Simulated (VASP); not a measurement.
# KScS3 (Pm-3m) in VASP: further runs

Runs on KScS3. Level: PBEsol. Tasks: single point.

Program: VASP 6.6.1. These are calculated values, not measurements. Logs are shortened: lines on timing, memory, paths and dates and some standing lists are left out, and cuts for length are marked.

## 1. The cell of the first run

Symmetry: Pm-3m, No. 221, cubic system. The conventional cell has a = 4.927 Å, b = 4.927 Å, c = 4.927 Å, α = 90.00°, β = 90.00°, γ = 90.00°. K (site symmetry m-3m) has 12 S at 3.48 Å and 8 Sc at 4.27 Å within 4.6 Å. Within 3.3 Å of Sc (site symmetry m-3m) lie 6 S at 2.46 Å. S (site symmetry 4/mmm) has 2 Sc at 2.46 Å within 3.3 Å.

## 2. Single point, PBEsol

Contents of INCAR:

```
SYSTEM = KScS3
ALGO = Normal
EDIFF = 1E-6
ENCUT = 500
GGA = PS
GGA_COMPAT = .FALSE.
ISIF = 2
ISMEAR = 1
LASPH = .TRUE.
LCHARG = .TRUE.
LELF = .TRUE.
LREAL = .FALSE.
LVHAR = .TRUE.
LWAVE = .FALSE.
NBANDS = 27
NELM = 120
PREC = Accurate
SIGMA = 0.02
```

Contents of KPOINTS:

```
k-points
0
G
  5 5 5
  0 0 0
```

Contents of POSCAR:

```
KScS3
1.0
    4.9271596893      0.0000000000      0.0000000000
    0.0000000000      4.9271596893      0.0000000000
    0.0000000000      0.0000000000      4.9271596893
K Sc S
1 1 3
Direct
    0.0000000000      0.0000000000      0.0000000000
    0.5000000000      0.5000000000      0.5000000000
    0.5000000000      0.5000000000      0.0000000000
    0.0000000000      0.5000000000      0.5000000000
    0.5000000000      0.0000000000      0.5000000000
```

Potentials or basis: VASP PAW PBE potentials, release 64 (K_sv, Sc_sv, S).

Run with:

```bash
$ cat potpaw_PBE.64/K_sv/POTCAR potpaw_PBE.64/Sc_sv/POTCAR potpaw_PBE.64/S/POTCAR > POTCAR
$ mpirun -np 1 vasp_std > vasp.out
```

OUTCAR:

```text
SYSTEM = KScS3
   EDIFF = 1E-6
   ENCUT = 500
   GGA = PS
   ISIF = 2
   ISMEAR = 1
   LASPH = .TRUE.
   LREAL = .FALSE.
   NELM = 120
   PREC = Accurate

 ion  position               nearest neighbor table
   1  0.000  0.000  0.000-
   2  0.500  0.500  0.500-   3 2.46   4 2.46   5 2.46   3 2.46   5 2.46   4 2.46
   3  0.500  0.500  0.000-   2 2.46   2 2.46
   4  0.000  0.500  0.500-   2 2.46   2 2.46
   5  0.500  0.000  0.500-   2 2.46   2 2.46

  LATTYP: Found a simple cubic cell.
 ALAT       =     4.9271596893

  Lattice vectors:

 A1 = (   4.9271596893,   0.0000000000,   0.0000000000)
 A2 = (   0.0000000000,   4.9271596893,   0.0000000000)
 A3 = (   0.0000000000,   0.0000000000,   4.9271596893)

Analysis of symmetry for initial positions (statically):
=====================================================================
 Subroutine PRICEL returns:
 Original cell was already a primitive cell.

 Routine SETGRP: Setting up the symmetry group for a
 simple cubic supercell.

 Subroutine GETGRP returns: Found 48 space group operations
 (whereof 48 operations were pure point group operations)
 out of a pool of 48 trial point group operations.

The static configuration has the point symmetry O_h .

Analysis of symmetry for dynamics (positions and initial velocities):
=====================================================================
 Subroutine PRICEL returns:
 Original cell was already a primitive cell.

 Routine SETGRP: Setting up the symmetry group for a
 simple cubic supercell.

 Subroutine GETGRP returns: Found 48 space group operations
 (whereof 48 operations were pure point group operations)
 out of a pool of 48 trial point group operations.

The dynamic configuration has the point symmetry O_h .

 Subroutine INISYM returns: Found 48 space group operations
 (whereof 48 operations are pure point group operations),
 and found     1 'primitive' translations

----------------------------------------------------------------------------------------

                                     Primitive cell

  volume of cell :     119.6162

  direct lattice vectors                    reciprocal lattice vectors
     4.927159689  0.000000000  0.000000000     0.202956686  0.000000000  0.000000000
     0.000000000  4.927159689  0.000000000     0.000000000  0.202956686  0.000000000
     0.000000000  0.000000000  4.927159689     0.000000000  0.000000000  0.202956686

  length of vectors
     4.927159689  4.927159689  4.927159689     0.202956686  0.202956686  0.202956686

  position of ions in fractional coordinates (direct lattice)
     0.000000000  0.000000000  0.000000000
     0.500000000  0.500000000  0.500000000
     0.500000000  0.500000000  0.000000000
     0.000000000  0.500000000  0.500000000
     0.500000000  0.000000000  0.500000000

  ion indices of the primitive-cell ions
   primitive index   ion index
                 1           1
                 2           2
                 3           3
                 4           4
                 5           5

----------------------------------------------------------------------------------------

 KPOINTS: k-points

Automatic generation of k-mesh.
 Grid dimensions read from file:
 generate k-points for:    5    5    5

 Generating k-lattice:

  Cartesian coordinates                     Fractional coordinates (reciprocal lattice)
     0.040591337  0.000000000  0.000000000     0.200000000  0.000000000  0.000000000
     0.000000000  0.040591337  0.000000000     0.000000000  0.200000000  0.000000000
     0.000000000  0.000000000  0.040591337     0.000000000  0.000000000  0.200000000

  Length of vectors
     0.040591337  0.040591337  0.040591337

  Shift w.r.t. Gamma in fractional coordinates (k-lattice)
     0.000000000  0.000000000  0.000000000

 Subroutine IBZKPT returns following result:
 ===========================================

 Found     10 irreducible k-points:

 Following reciprocal coordinates:
            Coordinates               Weight
  0.000000  0.000000  0.000000      1.000000
  0.200000  0.000000  0.000000      6.000000
  0.400000  0.000000  0.000000      6.000000
  0.200000  0.200000  0.000000     12.000000
  0.400000  0.200000  0.000000     24.000000
  0.400000  0.400000  0.000000     12.000000
  0.200000  0.200000  0.200000      8.000000
  0.400000  0.200000  0.200000     24.000000
  0.400000  0.400000  0.200000     24.000000
  0.400000  0.400000  0.400000      8.000000
   k-points           NKPTS =     10   k-points in BZ     NKDIM =     10   number of bands    NBANDS=     27
   number of dos      NEDOS =    301   number of ions     NIONS =      5
   total plane-waves  NPLWV =  46656
   dimension x,y,z NGX =    36 NGY =   36 NGZ =   36
   dimension x,y,z NGXF=    72 NGYF=   72 NGZF=   72
   ions per type =               1   1   3
   NGX,Y,Z   is equivalent  to a cutoff of  12.15, 12.15, 12.15 a.u.
   NGXF,Y,Z  is equivalent  to a cutoff of  24.29, 24.29, 24.29 a.u.
 SYSTEM =  KScS3
   PREC   = accura    normal or accurate (medium, high low for compatibility)
   ISTART =      0    job   : 0-new  1-cont  2-samecut
   ICHARG =      2    charge: 1-file 2-atom 10-const
   ISPIN  =      1    spin polarized calculation?
   LNONCOLLINEAR =      F non collinear calculations
   LSORBIT =      F    spin-orbit coupling
   LASPH  =      T    aspherical Exc in radial PAW
   ENCUT  =  500.0 eV  36.75 Ry    6.06 a.u.   8.98  8.98  8.98*2*pi/ulx,y,z
   NELM   =    120;   NELMIN=  2; NELMDL= -5     # of ELM steps
   EDIFF  = 0.1E-05   stopping-criterion for ELM
   LREAL  =      F    real-space projection
   EDIFFG = 0.1E-04   stopping-criterion for IOM
   NSW    =      0    number of steps for IOM
   IBRION =     -1    ionic relax: 0-MD 1-quasi-New 2-CG
   NFREE  =      0    steps in history (QN), initial steepest desc. (CG)
   ISIF   =      2    stress and relaxation
   ISYM   =      2    0-nonsym 1-usesym 2-fastsym
   POTIM  = 0.5000    time-step for ionic-motion
   TEBEG  =    0.0;   TEEND  =   0.0 temperature during run
   PSTRESS=    0.0 pullay stress
   NELECT =      38.0000    total number of electrons
   NUPDOWN=      -1.0000    fix difference up-down
   EMIN   =  10.00;   EMAX   =-10.00  energy-range for DOS
   EFERMI =   0.00;   METHOD = LEGACY
   ISMEAR =     1;   SIGMA  =   0.02  broadening in eV -4-tet -1-fermi 0-gaus
   EFERMI_NEDOS =   21; number of points for ismear=-14 and -15
   IALGO  =     38    algorithm
   IMIX   =      4    mixing-type and parameters
     AMIX     =   0.40;   BMIX     =  1.00
     AMIX_MAG =   1.60;   BMIX_MAG =  1.00
  volume/ion in A,a.u.               =      23.92       161.44
  Fermi-wavevector in a.u.,A,eV,Ry     =   1.117050  2.110919 16.977368  1.247801
  Thomas-Fermi vector in A             =   2.253670
   LORBIT       =      0    0 simple, 1 ext, 2 COOP (PROOUT), +10 PAW based schemes
   GGA     = PS    functional components
   LHFCALC =     F    Hartree Fock is set to
   AEXX    =    0.0000 exact exchange contribution
   IVDW    =     0    specifies the selected vdW correction
   LEPSILON=     F    determine dielectric tensor
   LRPA    =     F    only Hartree local field effects (RPA)
 non-spin polarized calculation
 Methfessel and Paxton  Order N= 1 SIGMA  =   0.02
  energy-cutoff  :      500.00
  volume of cell :      119.62
 maximum number of plane-waves:      3048
 NGX is ok and might be reduce to    36
   NGX = 17   NGY = 17   NGZ = 17

 number of electron      37.9999987 magnetization

 Free energy of the ion-electron system (eV)
  ---------------------------------------------------
  ext. energy  EPLUGINS =         0.00000000
  ---------------------------------------------------
  free energy    TOTEN  =       -26.02412788 eV

  energy without entropy =      -26.02370998  energy(sigma->0) =      -26.02398858

 E-fermi :   1.6417     XC(G=0):  -9.1764

 val. band max:        1.6383965819   @ k =   0.2000   0.2000   0.2000
 cond. band min:       1.6482355718   @ k =   0.2000   0.2000   0.0000
 fundamental gap:      0.0098389899
 Fermi energy:         1.6417041393

 k-point     1 :       0.0000    0.0000    0.0000
  band No.  band energies     occupation
      1     -46.1676      2.00000
      2     -26.7781      2.00000
      3     -24.9607      2.00000
      4     -24.9607      2.00000
      5     -24.9607      2.00000
      6     -10.3740      2.00000
[... 19 lines left out ...]
     26       6.3138      0.00000
     27       7.4357      0.00000

 k-point     2 :       0.2000    0.0000    0.0000
  band No.  band energies     occupation
      1     -46.1675      2.00000
      2     -26.7778      2.00000
      3     -24.9657      2.00000
      4     -24.9606      2.00000
      5     -24.9606      2.00000
      6     -10.5418      2.00000
[... 19 lines left out ...]
     26       6.8712      0.00000
     27       7.7939      0.00000

 k-point     3 :       0.4000    0.0000    0.0000
  band No.  band energies     occupation
      1     -46.1674      2.00000
      2     -26.7773      2.00000
      3     -24.9738      2.00000
      4     -24.9604      2.00000
      5     -24.9604      2.00000
      6     -10.6442      2.00000
[... 19 lines left out ...]
     26       8.0247      0.00000
     27       8.4727      0.00000

 k-point     4 :       0.2000    0.2000    0.0000
  band No.  band energies     occupation
      1     -46.1674      2.00000
      2     -26.7775      2.00000
      3     -24.9656      2.00000
      4     -24.9656      2.00000
      5     -24.9605      2.00000
      6     -10.5418      2.00000
[... 19 lines left out ...]
     26       7.3373      0.00000
     27       8.2813      0.00000
[... 96 lines left out ...]
      4     -24.9653      2.00000
      5     -24.9653      2.00000
      6     -10.5326      2.00000
[... 19 lines left out ...]
     26       8.2567      0.00000
     27       9.0817      0.00000

 k-point     9 :       0.4000    0.4000    0.2000
  band No.  band energies     occupation
      1     -46.1671      2.00000
      2     -26.7761      2.00000
      3     -24.9734      2.00000
      4     -24.9734      2.00000
      5     -24.9651      2.00000
      6     -10.4552      2.00000
[... 19 lines left out ...]
     26       8.9287      0.00000
     27       9.3415      0.00000

 k-point    10 :       0.4000    0.4000    0.4000
  band No.  band energies     occupation
      1     -46.1670      2.00000
      2     -26.7756      2.00000
      3     -24.9732      2.00000
      4     -24.9732      2.00000
      5     -24.9732      2.00000
      6     -10.4047      2.00000
[... 19 lines left out ...]
     26       8.5992      0.00000
     27       8.7392      0.00000

------------------------ aborting loop because EDIFF is reached ----------------------------------------

  FORCE on cell =-STRESS in cart. coord.  units (eV):
  Direction    XX          YY          ZZ          XY          YZ          ZX
  --------------------------------------------------------------------------------------
  -------------------------------------------------------------------------------------
  Total        0.5047695      0.5047695      0.5047695     -0.0000000     -0.0000000      0.0000000
  in kB        6.7610441      6.7610441      6.7610441     -0.0000000     -0.0000000      0.0000000
  external PRESSURE =       6.7610441 kB  Pullay stress =       0.0000000 kB

 VOLUME and BASIS-vectors are now :
 -----------------------------------------------------------------------------
  energy-cutoff  :      500.00
  volume of cell :      119.62
      direct lattice vectors                 reciprocal lattice vectors
     4.927159689  0.000000000  0.000000000     0.202956686  0.000000000  0.000000000
     0.000000000  4.927159689  0.000000000     0.000000000  0.202956686  0.000000000
     0.000000000  0.000000000  4.927159689     0.000000000  0.000000000  0.202956686

 POSITION                                       TOTAL-FORCE (eV/Angst)
 -----------------------------------------------------------------------------------
      0.00000      0.00000      0.00000         0.000000      0.000000      0.000000
      2.46358      2.46358      2.46358         0.000000      0.000000      0.000000
      2.46358      2.46358      0.00000         0.000000      0.000000      0.000000
      0.00000      2.46358      2.46358         0.000000      0.000000      0.000000
      2.46358      0.00000      2.46358         0.000000      0.000000      0.000000
 -----------------------------------------------------------------------------------
    total drift:                                0.000000      0.000000      0.000000

  FREE ENERGIE OF THE ION-ELECTRON SYSTEM (eV)
  ---------------------------------------------------
  free  energy   TOTEN  =       -26.0241278843 eV

  energy  without entropy=      -26.0237099844  energy(sigma->0) =      -26.02398858
```

Wall time 24 s (1 thread of AMD EPYC 7R13 (Zen 3), shared host); peak memory 0.18 GiB.

What came out:

* Free energy: -26.0241 eV
* Pressure: 0.7 GPa
* Band gap on the k mesh: zero (band 19 reaches 2.21 eV, above the bottom of band 20 at 1.60 eV)

Caveat: the PAW data sets were made with another functional, which shifts forces and pressure a little.

## 3. Single point, PBEsol

This run uses another cell than the first one, of 24.16 Å³/atom, 1.010 times its volume.

Contents of INCAR:

```
SYSTEM = KScS3
PREC = Accurate
ENCUT = 500
EDIFF = 1E-6
ISMEAR = 1
SIGMA = 0.02
LREAL = .False.
LASPH = .True.
NELM = 120
ALGO = Normal
ISIF = 2
LWAVE = .False.
LCHARG = .False.
GGA = PS
NBANDS = 27
GGA_COMPAT = .False.
```

Contents of KPOINTS:

```
regular mesh
0
Gamma
  5 5 5
  0 0 0
```

Changes to POSCAR since step 2:

```diff
@@ -2,5 +2,5 @@
 1.0
-    4.9271596893      0.0000000000      0.0000000000
-    0.0000000000      4.9271596893      0.0000000000
-    0.0000000000      0.0000000000      4.9271596893
+    4.9436939061      0.0000000000      0.0000000000
+    0.0000000000      4.9436939061      0.0000000000
+    0.0000000000      0.0000000000      4.9436939061
 K Sc S
```

Potentials or basis: VASP PAW PBE potentials, release 64 (K_sv, Sc_sv, S).

Run with:

```bash
$ cat potpaw_PBE.64/K_sv/POTCAR potpaw_PBE.64/Sc_sv/POTCAR potpaw_PBE.64/S/POTCAR > POTCAR
$ mpirun -np 1 vasp_std > vasp.out
```

It took 22 s on 1 thread of AMD EPYC 7R13 (Zen 3), shared host; peak memory 0.18 GiB.

The run converged. Its results:

```yaml
Free_energy: -26.0277 eV
Pressure: 0.1 GPa
Band_gap_on_the_k_mesh: zero (band 19 reaches 2.13 eV, above the bottom of band 20 at 1.53 eV)
```

Levels at points of the mesh, in eV from the Fermi level:
```
           k point  band 17  band 18  band 19  band 20  band 21  band 22
(0.00, 0.00, 0.00)    -0.36     0.40     0.40     0.40     2.38     2.38
```

Caveat: the PAW data sets were made with another functional, which shifts forces and pressure a little.

## 4. Single point, PBEsol

This run uses another cell than the first one, of 24.16 Å³/atom, 1.010 times its volume.

Contents of INCAR:

```
PREC = Accurate
ENCUT = 500
EDIFF = 1E-6
ISMEAR = 1
SIGMA = 0.02
LREAL = F
LASPH = T
NELM = 120
ALGO = Normal
ISIF = 2
LWAVE = F
LCHARG = F
GGA = PS
NBANDS = 27
GGA_COMPAT = F
```

Contents of KPOINTS:

```
Automatic mesh
0
Gamma
  5 5 5
```

POSCAR is that of step 3.

Run with:

```bash
$ cat potpaw_PBE.64/K_sv/POTCAR potpaw_PBE.64/Sc_sv/POTCAR potpaw_PBE.64/S/POTCAR > POTCAR
$ mpirun -np 1 vasp_std > vasp.out
```

Run time: 22 s. Hardware: 1 thread of AMD EPYC 7R13 (Zen 3), shared host; peak memory 0.18 GiB.

The run converged. Its results:

```yaml
Free_energy: -26.0277 eV
Pressure: 0.1 GPa
Band_gap_on_the_k_mesh: zero (band 19 reaches 2.13 eV, above the bottom of band 20 at 1.53 eV)
```

Levels at points of the mesh, in eV from the Fermi level:
```
           k point  band 15  band 16  band 17  band 18  band 19  band 20  band 21  band 22  band 23  band 24
(0.00, 0.00, 0.00)    -0.36    -0.36    -0.36     0.40     0.40     0.40     2.38     2.38     2.38     4.01
```

Caveat: the PAW data sets were made with another functional, which shifts forces and pressure a little.

## 5. Single point, PBEsol

This run uses another cell than the first one, of 24.41 Å³/atom, 1.020 times its volume.

INCAR is that of step 4.

Contents of KPOINTS:

```
regular mesh
0
Gamma
  5 5 5
```

Changes to POSCAR since step 4:

```diff
@@ -2,5 +2,5 @@
 1.0
-    4.9436939061      0.0000000000      0.0000000000
-    0.0000000000      4.9436939061      0.0000000000
-    0.0000000000      0.0000000000      4.9436939061
+    4.9601182590      0.0000000000      0.0000000000
+    0.0000000000      4.9601182590      0.0000000000
+    0.0000000000      0.0000000000      4.9601182590
 K Sc S
```

Run with:

```bash
$ cat potpaw_PBE.64/K_sv/POTCAR potpaw_PBE.64/Sc_sv/POTCAR potpaw_PBE.64/S/POTCAR > POTCAR
$ mpirun -np 1 vasp_std > vasp.out
```

It took 22 s on 1 thread of AMD EPYC 7R13 (Zen 3), shared host; peak memory 0.18 GiB.

Results (log left out):

| Quantity | Value |
| --- | --- |
| Free energy | -26.0272 eV |
| Pressure | -0.4 GPa |
| Band gap on the k mesh | zero (band 19 reaches 2.05 eV, above the bottom of band 20 at 1.46 eV) |

Levels at points of the mesh, in eV from the Fermi level:
```tsv
k point	band 15	band 16	band 17	band 18	band 19	band 20	band 21	band 22	band 23	band 24
(0.00, 0.00, 0.00)	-0.35	-0.35	-0.35	0.39	0.39	0.39	2.39	2.39	2.39	3.98
```

Caveat: the PAW data sets were made with another functional, which shifts forces and pressure a little.

## 6. The runs side by side

| cell | gap on the mesh (eV) | pressure (GPa) |
| --- | --- | --- |
| a = 4.927 Å, 5 atoms | none | 0.7 |
| a = 4.944 Å, 5 atoms | none | 0.1 |
| a = 4.960 Å, 5 atoms | none | -0.4 |

Alike in all rows: task single point; level PBEsol; potentials or basis VASP PAW PBE potentials, release 64 (K_sv, Sc_sv, S); no spin polarisation; k mesh 5 × 5 × 5; cutoff (eV) 500; smearing methfessel-paxton 0.02 eV.

Caveats: the PAW data sets were made with another functional, which shifts forces and pressure a little.

Total energies depend on the potentials used, so only differences within one code and one set of settings carry meaning.
